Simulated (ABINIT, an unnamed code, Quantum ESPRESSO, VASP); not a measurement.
Code comparison for TiZn (Pm-3m, 2 atoms in the cell)

Self-consistent single point.

```
CELL_PARAMETERS angstrom
      3.12375     0.00000     0.00000
      0.00000     3.12375     0.00000
      0.00000     0.00000     3.12375
ATOMIC_POSITIONS crystal
  Ti 0.50000 0.50000 0.50000
  Zn 0.00000 0.00000 0.00000
```

Shared settings, as the unnamed code writes them: kpoints.mp_grid.grid = 5 5 5; scf.occupations.method = fermi_dirac; scf.occupations.width = 0.1 eV. Potentials and cutoffs stand in the table.

```json
[
 {"code": "unnamed code", "model": "PBEsol, default PAW files made with PBE", "pressure (GPa)": "-2.84", "gap on the mesh (eV)": "0.530", "cutoff": "420 eV"},
 {"code": "Quantum ESPRESSO", "model": "PBEsol, SSSP 1.1.2 efficiency (PBE) pseudopotentials", "pressure (GPa)": "-3.32", "gap on the mesh (eV)": "0.532", "cutoff": "50 Ry"},
 {"code": "ABINIT", "model": "PBEsol, PAW (JTH v2.0 PBE PAW, files made for PBE)", "pressure (GPa)": "-2.72", "gap on the mesh (eV)": "0.531", "cutoff": "30 Ha"},
 {"code": "VASP", "model": "PBEsol, VASP's PBE PAW potentials (set 64)", "pressure (GPa)": "-2.81", "gap on the mesh (eV)": "–", "cutoff": "300 eV"}
]
```

A dash marks a value that a program does not give, or that is left out as unsure.

No gap is tabulated for VASP: it is not read from that output, or partly filled or unconverged empty levels leave it unsure.

TiZn is a metal: the gap on the mesh is only the spacing between filled and empty levels at the few k-points sampled, not a band gap.

The spread over the programs that give each value: pressure within 0.60 GPa; gap on the mesh within 0.002 eV.

The unnamed code's pressure is given at a fixed set of plane waves, as the other plane-wave codes print theirs; with its correction for the finite basis it is -2.79 GPa.

On the base mesh (7 7 7) the same programs gave: ABINIT pressure -2.62 GPa; the unnamed code pressure -2.73 GPa; Quantum ESPRESSO pressure -3.21 GPa; VASP pressure -2.72 GPa.

VASP's run is marked for a possible Pulay error in its stress at this cutoff; no cutoff test was made.

The starting cell comes from a database of computed structures (which also holds hypothetical and non-ambient phases and stackings), without a prior relaxation at this level.

Left out of this page: GPAW, Elk, FLEUR and SIESTA (not drawn, or without a comparable value); CP2K (on another mesh).

Keys are those of the unnamed code.
